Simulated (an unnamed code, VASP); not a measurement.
# PtS2 in two plane-wave programs

One calculation is typed for both programs; each brings its own data sets. How far apart do they land? The cell is generated by rule, not measured, and may not be a known phase. Of the first pair: The structure shown is the start of the unnamed-code relaxation below; VASP solves that cell, so the two are compared at the walk's first step.

Program: the unnamed code. Level of theory: plane waves, with VASP 6.6.1 beside it; r2SCAN with D3(BJ). Results are calculated unless marked as measured.

## Step 1: The starting structure

Symmetry: P-3m1, No. 164, trigonal system. Conventional cell: a = 3.595 Å, b = 3.595 Å, c = 5.040 Å, α = 90.00°, β = 90.00°, γ = 120.00°. Nearest to S lie 3 Pt at 2.41 Å. Pt has 6 S at 2.41 Å nearest. Farther neighbours and most contacts between anions are not listed.

## Step 2: unnamed code: relaxation, r2SCAN with D3(BJ)

The unnamed code runs on its default PAW (the set named soft_2) files.

The two programs are compared at the cell with which this relaxation starts, whose forces are those of its first step.

input.yaml reads:

```yaml
crystal:
  lattice:
    - [3.595, 0.0, 0.0]
    - [-1.7975, 3.1133613266, 0.0]
    - [0.0, 0.0, 5.04]
  atoms:
    - { symbol: S, position: [0.3333333333, 0.6666666667, 0.0] }
    - { symbol: Pt, position: [0.0, 0.0, 0.244047619] }
    - { symbol: S, position: [0.6666666667, 0.3333333333, 0.4880952381] }
kpoints:
  mp_grid: { grid: [8, 8, 6] }
scf:
  occupations: { method: fixed }
  max_iter: 120
hamiltonian:
  xc: r2scan
  dispersion: d3bj
output: {}
relax:
  f_tol: 0.01
  max_steps: 40
  cell: { fix: [a, b, angles] }
```

Command:

```console
$ dft run input.yaml --threads 4 --pin off --max-ram 10240MiB --backend cpu --events-out ev --progress --plain --runs-dir out
```

Numbers of over 12 decimals in the logs are rounded to 6 here.

Log:

```text
Warning: the engine holds no damping parameters fitted to this dispersion correction and functional, so the run takes those fitted to r2scan beside the three-body term, which d3bj leaves out (hamiltonian.dispersion, under Limitations)
Engine: dft, aarch64-unknown-linux-gnu
Pseudopotentials: kind: paw
Pseudopotential: S, paw, valence charge 6, recommended cutoff 500 eV (meta_gga), S.paw
Pseudopotential: Pt, paw, valence charge 18, recommended cutoff 500 eV (meta_gga), Pt.paw
Functional definition: r2SCAN
  parameter k0 = 0.174
  parameter k1 = 0.065
  parameter a1 = 4.9479
  exchange = r2scan_x(k0 = k0, k1 = k1, a1 = a1)
  correlation = r2scan_c
Crystal: 3 atoms, lattice volume = 56.410 Å³
Basis set: ecut = 500 eV, 1459 PW (Γ), exchange–correlation on 108×108×160 points (64 copies of the dense FFT grid, shifted against one another)
Bands: 19, of which v1, the nominal top of the filled ones, is band 15 counted from 1 (14 counted from 0)
Symmetry: 12 space group operations
Space group: P-3m1 (ITA 164), of the structure as read, at distance tolerance 3.8e-5 Å
k-points: 50 of 384
Non-local potential: S, projectors of the file, l = 0: 2, l = 1: 2, l = 2: 2
Non-local potential: Pt, projectors of the file, l = 0: 3, l = 1: 2, l = 2: 2, l = 3: 1
PAW form: soft (Blöchl's): semilocal exchange-correlation on the pseudo side does not see the compensation charge
PAW frozen core: S, regenerated for the run's functional (the file was generated under x = pbe(κ = 0.804, μ = 0.219515), c = pbe(β = 0.066725))
PAW frozen core: Pt, regenerated for the run's functional (the file was generated under x = pbe(κ = 0.804, μ = 0.219515), c = pbe(β = 0.066725))
PAW one-centre angular grid: S, 302 points (default); XC on 160 Gauss nodes
PAW one-centre angular grid: Pt, 590 points (default); XC on 160 Gauss nodes
Initial density: superposition of atomic densities (neutral atoms: chi_scale 0, normalization atom), corrected by the library's trained network
Initial wavefunctions: pseudopotential atomic-orbital guess
Functional: x = r2scan, c = r2scan; τ floored in thin density (d = 2e-4 eV/Å³)
SCF iter   1: F=—  HF=-14350.279013 eV  |F-HF|=—  |Δ(HF+E_count)|=         —  Δρ=8.55e-3  dr2=3.66e-2  dr2_τ=8.02e-2  ethr=1.77e-3  ⟨swp⟩=4.9  Hψ=4212  notcnv=0  defer=100
preconditioner: auto → Resta (q_TF=auto, 2.456 Å⁻¹)  ε∞=6.4  [insulator: Δε(μ)=0.588 eV  Ē_g=9.976 eV  n_scr=20 (ndim 8)  ℏωp=23.2 eV  f_vac=0.015  ε∞_Penn≈6.4]
SCF iter   2: F=—  HF=-14350.311046 eV  |F-HF|=—  |Δ(HF+E_count)|=   3.20e-2  Δρ=5.09e-3  dr2=5.64e-3  dr2_τ=2.28e-3  ethr=1.22e-4  ⟨swp⟩=2.2  Hψ=1909  notcnv=0  defer=100
SCF iter   3: F=—  HF=-14350.311756 eV  |F-HF|=—  |Δ(HF+E_count)|=   7.09e-4  Δρ=2.81e-3  dr2=1.48e-3  dr2_τ=1.04e-4  ethr=1.88e-5  ⟨swp⟩=2.0  Hψ=1050  notcnv=0  defer=100
SCF iter   4: F=—  HF=-14350.312193 eV  |F-HF|=—  |Δ(HF+E_count)|=   4.37e-4  Δρ=2.68e-4  dr2=2.61e-5  dr2_τ=2.31e-6  ethr=4.92e-6  ⟨swp⟩=3.0  Hψ=1600  notcnv=0  defer=100
SCF iter   5: F=—  HF=-14350.312204 eV  |F-HF|=—  |Δ(HF+E_count)|=   1.13e-5  Δρ=6.07e-5  dr2=2.38e-6  dr2_τ=2.32e-7  ethr=8.71e-8  ⟨swp⟩=2.8  Hψ=1804  notcnv=0
SCF iter   6: F=-14350.312205 eV  HF=-14350.312205 eV  |F-HF|=5.10e-8  |Δ(HF+E_count)|=   8.62e-7  Δρ=1.22e-5  dr2=7.90e-8  dr2_τ=5.33e-9  ethr=3.33e-10  ⟨swp⟩=3.0  Hψ=4147  notcnv=0
SCF 1 converged in 6 iterations: F = -14350.312205 eV  dr2 = 7.90e-8
  greatest PAW one-centre occupation: 1.000 electrons in one spin orbital (limit 2), on the Pt atom at site 1 (counted from 0), in its partial waves of l = 0
relax step   1: F+E_penalty+E_count = -14350.31220498 eV  Δ(F+E_penalty+E_count) = +0.000e0 eV  max|allowed force component| = 3.847e-1 eV/Å  Δτ_max = 0.0000 Å  P = -4.143 GPa  Ω = 56.410 Å³  fix = [a, b, alpha, beta, gamma]  reactions: a -4.810, b -4.810 GPa  (6 SCF iters, dr2 threshold 1.00e-7 eV, accepted)
[...]
relax step   3: F+E_penalty+E_count = -14350.32474256 eV  Δ(F+E_penalty+E_count) = -2.836e-3 eV  max|allowed force component| = 6.580e-4 eV/Å  Δτ_max = 0.0198 Å  P = -1.915 GPa  Ω = 55.773 Å³  energy of the carried Pulay correction = +1.434e-4 eV  fix = [a, b, alpha, beta, gamma]  reactions: a -2.797, b -2.797 GPa  (5 SCF iters, dr2 threshold 3.00e-7 eV, accepted)
[...]
relax step   4: F+E_penalty+E_count = -14350.32493368 eV  Δ(F+E_penalty+E_count) = -1.911e-4 eV  max|allowed force component| = 4.533e-3 eV/Å  Δτ_max = 0.0045 Å  P = -1.848 GPa  Ω = 55.558 Å³  energy of the carried Pulay correction = +1.921e-4 eV  fix = [a, b, alpha, beta, gamma]  reactions: a -2.729, b -2.729 GPa  (6 SCF iters, dr2 threshold 5.65e-8 eV, accepted)
[...]
relax step   5: F+E_penalty+E_count = -14350.32498855 eV  Δ(F+E_penalty+E_count) = -5.487e-5 eV  max|allowed force component| = 6.391e-4 eV/Å  Δτ_max = 0.0023 Å  P = -1.769 GPa  Ω = 55.426 Å³  energy of the carried Pulay correction = +2.221e-4 eV  fix = [a, b, alpha, beta, gamma]  reactions: a -2.652, b -2.652 GPa  (4 SCF iters, dr2 threshold 1.87e-8 eV, accepted)
[...]
relax step   6: F+E_penalty+E_count = -14350.32478598 eV  Δ(F+E_penalty+E_count) = +2.026e-4 eV  max|allowed force component| = 6.422e-4 eV/Å  Δτ_max = 0.0000 Å  P = -1.770 GPa  Ω = 55.426 Å³  fix = [a, b, alpha, beta, gamma]  reactions: a -2.652, b -2.652 GPa  stress off target by 6.27e-3 GPa on what of the cell is left free  SCF on the basis re-selected at this cell (its energy is not comparable with the rows above)  (5 SCF iters)
basis re-selected at this cell: Δ(F+E_penalty+E_count) = +2.026e-4 eV, ΔP = -0.001 GPa vs the last step (what re-selecting the basis moved, of the pressure what is left beyond the Pulay correction that the steps carried, after the strain that the cell walked since its last selection, with what the two solves' SCF thresholds leave and, on support functions, any second-order correction that the steps lacked; it is no m [...]
SCF converged after 5 iterations
Free energy (F): -14350.324786 eV
Harris-Foulkes:  -14350.324786 eV  (|F-HF|=5.46e-12)
Internal energy: -14350.324786 eV  (E = F + TS)
E sigma→0 (E₀):  -14350.324786 eV
Fermi energy:    10.713915 eV
--- Per-component energies (eV) ---
  E_band       = -345.636149
  E_kinetic    = 848.979465
  E_local      = -3018.793963  (includes V_loc(G=0)·N_el)
  E_nonlocal   = 256.732620
  E_hartree    = 1184.978047
  E_xc         = -433.256592
  E_vxc        = -526.203879  (∫ρ·V_xc dr)
  E_paw        = -10697.850841  (= ΣΔE_a)
  E_vpaw       = -306.720853  (= ΣTr[D̂ρ^β])
  E_aug_tail   = 0.000160  (compensation charges beyond the density's cutoff)
  E_vtau       = 30.414254  (kinetic-family band-sum trace: ∫τ·v_τ [+ j·A + Jᵃ·Aᵃ] dr)
  E_ewald      = -2490.068331
  E_disp       = -0.594322  (pairwise vdW)
  E_core_change = -0.451028  (= ΣΔE_core)
  E_smearing   = -0.000000  (= −TS)
  E_closure    = 0.000000  (closes the sum)
  Σ components = -14350.324786   (vs F -14350.324786, Δ=0.00e0)
--- Forces (eV/Å), atoms counted from 1 ---
  atom   1  S     -0.00000000    -0.00000000     0.00064216
  atom   2  Pt    -0.00000000     0.00000000     0.00000000
  atom   3  S      0.00000000     0.00000000    -0.00064216
  max |Σ_I F_I| component: 6.94e-18 eV/Å
--- Stress (GPa, compression-positive) ---
       -2.651594       0.000000       0.000000
        0.000000      -2.651594       0.000000
        0.000000       0.000000      -0.006274
  P = ⅓ Tr σ = -1.7698 GPa (-17.698 kbar)
--- Relaxed structure (5 steps of the walk, 5 accepted, 1 SCFs on fresh bases) ---
  F+E_penalty+E_count = -14350.32478598 eV   max|allowed force component| = 6.422e-4 eV/Å   (the final SCF, on the basis selected at the relaxed cell)
  cell:  # Å, volume = 55.4257 Å³
    - [3.595000, 0, 0]
    - [-1.797500, 3.113361, 0]
    - [0, 0, 4.952028]
  atoms:
    - { symbol: S, position: [0.333333, 0.666667, 0.00200385] }
    - { symbol: Pt, position: [0, 0, 0.244048] }
    - { symbol: S, position: [0.666667, 0.333333, 0.486091] }
```

Wall time 8.4 s (4 threads of Arm Neoverse V2, shared host); peak memory 0.52 GiB.

## Step 3: VASP: single point, r2SCAN with D3(BJ), start cell, pair 1

The same cell, functional and mesh now go to VASP, with its own data sets.

Lines of VASP's logs that name or quote its potential files are left out.

INCAR reads:

```
SYSTEM = PtS2
PREC = Accurate
ENCUT = 440
EDIFF = 1E-06
NELM = 120
ISMEAR = 0
SIGMA = 0.01
LREAL = .FALSE.
ALGO = Normal
METAGGA = R2SCAN
IVDW = 12
VDW_S6 = 1
VDW_S8 = 0.78981345
VDW_A1 = 0.49484001
VDW_A2 = 5.73083694
LASPH = .TRUE.
NBANDS = 17
LORBIT = 11
LWAVE = .FALSE.
LCHARG = .FALSE.
ISIF = 2
GGA_COMPAT = .FALSE.
EFERMI = MIDGAP
LMIXTAU = .TRUE.
KPAR = 2
```

POSCAR reads:

```
PtS2
1.0
    3.5950000000      0.0000000000      0.0000000000
   -1.7975000000      3.1133610000      0.0000000000
    0.0000000000      0.0000000000      5.0400000000
S Pt
2 1
Direct
    0.3333333333      0.6666666667      1.0000000000
    0.6666666667      0.3333333333      0.4880952380
    0.0000000000      0.0000000000      0.2440476190
```

KPOINTS reads:

```
Automatic mesh
0
Gamma
8 8 6
0 0 0
```

PAW data sets: S and Pt (PBE family, release 64).

Command:

```console
$ mpirun -np 2 vasp_std
```

Log:

```text
[banner, memory and clock lines left out]
running    2 mpi-ranks, on    1 nodes
 distrk:  each k-point on    1 cores,    2 groups
 distr:  one band on    1 cores,    1 groups

 POSCAR found type information on POSCAR S Pt
 POSCAR found :  2 types and       3 ions
|                                                                             |
|               ----> ADVICE to this user running VASP <----                  |
|                                                                             |
|     You enforced a specific xc type in the INCAR file but a different       |
|     [... a line on the potential file left out ...]
|     I HOPE YOU KNOW WHAT YOU ARE DOING!                                     |
|                                                                             |

 LDA part: xc-table for (None), standard interpolation
 POSCAR, INCAR and KPOINTS ok, starting setup
 FFT: planning ... GRIDC
 FFT: planning ... GRID_SOFT
 FFT: planning ... GRID
 WAVECAR not read
 entering main loop
       N       E                     dE             d eps       ncg     rms          rms(c)
DAV:   1     0.397889611019E+02    0.39789E+02   -0.98779E+03  1700   0.104E+03
DAV:   2    -0.717063074511E+02   -0.11150E+03   -0.10888E+03  2171   0.212E+02
DAV:   3    -0.758934948107E+02   -0.41872E+01   -0.41670E+01  2141   0.438E+01
DAV:   4    -0.759321293890E+02   -0.38635E-01   -0.38621E-01  2268   0.461E+00
DAV:   5    -0.759327925950E+02   -0.66321E-03   -0.66316E-03  2204   0.573E-01    0.173E+01
DAV:   6    -0.698451314211E+02    0.60877E+01   -0.10262E+01  1801   0.315E+01    0.134E+01
DAV:   7    -0.687602169048E+02    0.10849E+01   -0.17756E+00  1734   0.137E+01    0.652E+00
DAV:   8    -0.687943685464E+02   -0.34152E-01   -0.22601E-01  2010   0.347E+00    0.149E+00
DAV:   9    -0.688257462369E+02   -0.31378E-01   -0.52303E-02  1794   0.236E+00    0.299E-01
DAV:  10    -0.688296328172E+02   -0.38866E-02   -0.11945E-02  1977   0.885E-01    0.221E-01
DAV:  11    -0.688300693719E+02   -0.43655E-03   -0.32784E-03  1859   0.532E-01    0.140E-01
DAV:  12    -0.688309001841E+02   -0.83081E-03   -0.18243E-03  1760   0.402E-01    0.453E-02
DAV:  13    -0.688316028437E+02   -0.70266E-03   -0.34908E-04  1754   0.204E-01    0.141E-02
DAV:  14    -0.688316493076E+02   -0.46464E-04   -0.83333E-05  1970   0.793E-02    0.694E-03
DAV:  15    -0.688316758566E+02   -0.26549E-04   -0.14087E-05  1819   0.372E-02    0.389E-03
DAV:  16    -0.688316737989E+02    0.20577E-05   -0.15864E-06  1727   0.146E-02    0.280E-03
DAV:  17    -0.688316753411E+02   -0.15422E-05   -0.34438E-07   934   0.456E-03    0.805E-04
DAV:  18    -0.688316747932E+02    0.54787E-06   -0.51200E-08   907   0.199E-03
   1 F= -.69414949E+02 E0= -.69414949E+02  d E =0.000000E+00
```

Hardware: 2 MPI ranks of Intel Xeon Platinum 8375C at 2.90GHz (Ice Lake), shared host.

(Part 1 of 2 ends here.)

[Lines on the potential files, build, host, timing and source positions are cut from VASP's logs without a mark.]

[Logs are printed without paths, hosts, clocks, repeated set-up lines and the standing remarks that a program may print on its own settings, such as how far it seeks lower states.]

[Hosts, paths, dates, database ids (printed as entryN), source tags and the programs' standing remarks are cut or masked in the printed files.]

[VASP runs that did not converge can be left out without a line of their own.]
